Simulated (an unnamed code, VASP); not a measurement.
# Cross-check of PPt36 (P/Pt(111)) between VASP and the unnamed code, part 2 of 2

One calculation is typed for both programs; each brings its own data sets. How far apart do they land? Of the first pair: The structure shown is the start of the unnamed-code relaxation below; VASP solves that cell, so the two are compared at the walk's first step.

VASP 6.6.1 and the unnamed code.

So far. Step 4 (Differences): The forces differ by 5.1 meV/Å r.m.s., which is 1.1 % of the r.m.s. force of 0.467 eV/Å (both taken over all components). Where the cell holds vacuum, a pressure given here is an average over it and none of the material. Step 5 (unnamed code: relaxation, PBE): This is the run of step 2 again, met here at its other cell.

### 6. VASP: single point, PBE, relaxed atoms in a fixed cell, pair 2

Level of this step: PBE; plane waves and PAW (Pt, P) (VASP).

The same cell, functional, mesh and smearing now go to VASP, with its own data sets.

The input, INCAR:

```
SYSTEM = PPt36
PREC = Accurate
ENCUT = 400
EDIFF = 1E-06
NELM = 120
ISMEAR = -1
SIGMA = 0.1
LREAL = Auto
ALGO = Normal
GGA = PE
NBANDS = 212
LASPH = .TRUE.
LORBIT = 11
LWAVE = .FALSE.
LCHARG = .FALSE.
ISIF = 2
LDIPOL = .TRUE.
IDIPOL = 3
DIPOL = 0.5 0.5 0.469
LVHAR = .TRUE.
GGA_COMPAT = .FALSE.
NELMDL = -8
KPAR = 4
```

The input, POSCAR:

```
PPt36
1.0
    8.3155757468      0.0000000001      0.0000000000
    4.1577878733      7.2014998438      0.0000000000
    0.0000000000      0.0000000000     26.8299262904
Pt P
36 1
Direct
    0.0000000000      0.0000000000      0.3354463185
    0.1111111111      0.1111111111      0.4198003727
    0.2217928944      0.2217928944      0.5068270839
    0.9956691618      0.9956691618      0.5973122055
    0.0000000000      0.3333333333      0.3354463185
    0.1111111111      0.4444444444      0.4198003727
    0.2220158029      0.5556587652      0.5056034720
    0.9956691618      0.3419950097      0.5973122055
    1.0000000000      0.6666666667      0.3354463185
    0.1111111111      0.7777777778      0.4198003727
    0.2217928944      0.8897475445      0.5068270839
    0.9998636115      0.6667348609      0.5930706873
    0.3333333333      0.0000000000      0.3354463185
    0.4444444444      0.1111111111      0.4198003727
    0.5556587652      0.2220158029      0.5056034720
    0.3419950097      0.9956691618      0.5973122055
    0.3333333333      0.3333333333      0.3354463185
    0.4444444444      0.4444444444      0.4198003727
    0.5556587652      0.5556587652      0.5056034720
    0.3352670757      0.3352670757      0.5928127361
    0.3333333333      0.6666666667      0.3354463185
    0.4444444444      0.7777777778      0.4198003727
    0.5542817033      0.8895258150      0.5061986059
    0.3352670757      0.6627991818      0.5928127361
    0.6666666667      1.0000000000      0.3354463185
    0.7777777778      0.1111111111      0.4198003727
    0.8897475445      0.2217928944      0.5068270839
    0.6667348609      0.9998636115      0.5930706873
    0.6666666667      0.3333333333      0.3354463185
    0.7777777778      0.4444444444      0.4198003727
    0.8895258150      0.5542817033      0.5061986059
    0.6627991818      0.3352670757      0.5928127361
    0.6666666667      0.6666666667      0.3354463185
    0.7777777778      0.7777777778      0.4198003727
    0.8895258150      0.8895258150      0.5061986059
    0.6667348609      0.6667348609      0.5930706873
    0.1111111111      0.1111111111      0.6547417741
```

The input, KPOINTS:

```
Automatic mesh
0
Gamma
4 4 1
0 0 0
```

PAW data sets: Pt and P (PBE family, release 64).

Run with:

```bash
$ mpirun -np 4 vasp_std
```

Output:

```text
[... set-up lines as in an earlier step ...]
 entering main loop
       N       E                     dE             d eps       ncg     rms          rms(c)
DAV:   1     0.234171103928E+04    0.23417E+04   -0.13928E+05  1696   0.119E+03
DAV:   2    -0.263769480506E+02   -0.23681E+04   -0.22029E+04  2040   0.269E+02
DAV:   3    -0.218837214627E+03   -0.19246E+03   -0.17492E+03  1984   0.705E+01
DAV:   4    -0.231167174889E+03   -0.12330E+02   -0.11141E+02  2336   0.154E+01
[...]
DAV:  43    -0.217488140847E+03   -0.25662E-05   -0.78053E-08   952   0.654E-04    0.958E-04
DAV:  44    -0.217488142361E+03   -0.15132E-05   -0.58201E-08   964   0.398E-04    0.687E-04
DAV:  45    -0.217488143192E+03   -0.83175E-06   -0.25851E-08   920   0.233E-04
   1 F= -.21748814E+03 E0= -.21654145E+03  d E =-.189339E+01
```

From OUTCAR (step 6):

```text
  Total      -13.8618587    -13.8618587      8.2665347      0.0000000     -0.0000000      0.0000000
  in kB      -13.8228403    -13.8228403      8.2432660      0.0000000     -0.0000000      0.0000000
  external PRESSURE =      -6.4674715 kB  Pullay stress =       0.0000000 kB

 POSITION                                       TOTAL-FORCE (eV/Angst)
 -----------------------------------------------------------------------------------
      0.00000      0.00000      9.00000        -0.002719     -0.001570     -0.464128
      1.38593      0.80017     11.26321         0.000000     -0.000000      0.672817
      2.76650      1.59724     13.59813        -0.000767     -0.000443     -0.006942
     12.41934      7.17031     16.02584        -0.006556     -0.003785     -0.024016
      1.38593      2.40050      9.00000        -0.000000      0.003140     -0.464128
      2.77186      3.20067     11.26321        -0.044378      0.008564      0.515670
      4.15650      4.00158     13.56530        -0.002480      0.001432      0.002934
      9.70151      2.46288     16.02584        -0.000000      0.007570     -0.024016
      2.77186      4.80100      9.00000         0.026489     -0.015293     -0.486300
      4.15779      5.60117     11.26321        -0.029606      0.034151      0.515670
      5.54372      6.40752     13.59813        -0.000000      0.000885     -0.006942
     11.08658      4.80149     15.91204        -0.000736      0.000425     -0.014606
      2.77186      0.00000      9.00000         0.002719     -0.001570     -0.464128
      4.15779      0.80017     11.26321        -0.014773     -0.042715      0.515670
[...]
-----------------------------------------------------------------------------------
    total drift:                                0.000000      0.000000      0.001190

  FREE ENERGIE OF THE ION-ELECTRON SYSTEM (eV)
  ---------------------------------------------------
  free  energy   TOTEN  =      -217.4881431923 eV

  energy  without entropy=     -215.5947485161  energy(sigma->0) =     -216.54144585

[... 2 parts as in an earlier step ...]

[... 1 further part left out ...]
[key lines of the parts left out:]
E-fermi :   0.2121
```

### 7. Comparison

What differs besides the data sets and the points named for the pairs above, as far as they apply: the data sets hold 653 valence electrons in the unnamed code (on its default PAW (the set named soft_2) files) and 365 in VASP. Total energies have different zeros and are not compared.

The two programs side by side:

```
                                   quantity  unnamed  VASP  difference
 work function, lower of the two faces (eV)    5.42  5.42        0.00
work function, higher of the two faces (eV)    5.68  5.68        0.00
```

Forces on 10 of the 37 atoms, those with the largest forces and the largest differences (eV/Å; atoms numbered as in POSCAR):

```
atom        unnamed x, y, z            VASP x, y, z
 Pt2    0.000, 0.000, 0.670     0.000, 0.000, 0.673
 Pt4  -0.001, 0.000, -0.001  -0.007, -0.004, -0.024
 Pt6   -0.045, 0.008, 0.512    -0.044, 0.009, 0.516
 Pt8   0.000, 0.001, -0.001    0.000, 0.008, -0.024
Pt10   -0.030, 0.035, 0.512    -0.030, 0.034, 0.516
Pt14  -0.015, -0.043, 0.512   -0.015, -0.043, 0.516
Pt16   0.001, 0.000, -0.001   0.007, -0.004, -0.024
Pt22    0.030, 0.035, 0.512     0.030, 0.034, 0.516
Pt26   0.015, -0.043, 0.512    0.015, -0.043, 0.516
Pt30    0.045, 0.008, 0.512     0.044, 0.009, 0.516
```

The forces differ by 6.9 meV/Å r.m.s., which is 3.5 % of the r.m.s. force of 0.198 eV/Å (both taken over all components). Where the cell holds vacuum, a pressure given here is an average over it and none of the material.

### 8. What came out

```yaml
r_m_s_force_difference_single_point_pbe_start_cell_pair_1: 1.1 % of the r.m.s. force
r_m_s_force_difference_single_point_pbe_relaxed_atoms_in_a_fixed_cell_pair_2: 6.9 meV/Å
```

**Reading.** The r.m.s. force difference is 6.9 meV/Å (single point, PBE, relaxed atoms in a fixed cell, pair 2), within the 12 meV/Å picked in this series as the mark of a large difference. The data sets hold unlike numbers of valence electrons (653 in the unnamed code and 365 in VASP), so part of the differences may come from the potentials. Such differences can come from data sets, numerical settings and the points named under the comparisons, not from the functional's error against experiment.

[Lines on the potential files, build, host, timing and source positions are cut from VASP's logs without a mark.]

[Logs are printed without paths, hosts, clocks, repeated set-up lines and the standing remarks that a program may print on its own settings, such as how far it seeks lower states.]

[Hosts, paths, dates, database ids (printed as entryN), source tags and the programs' standing remarks are cut or masked in the printed files.]

[VASP runs that did not converge can be left out without a line of their own.]
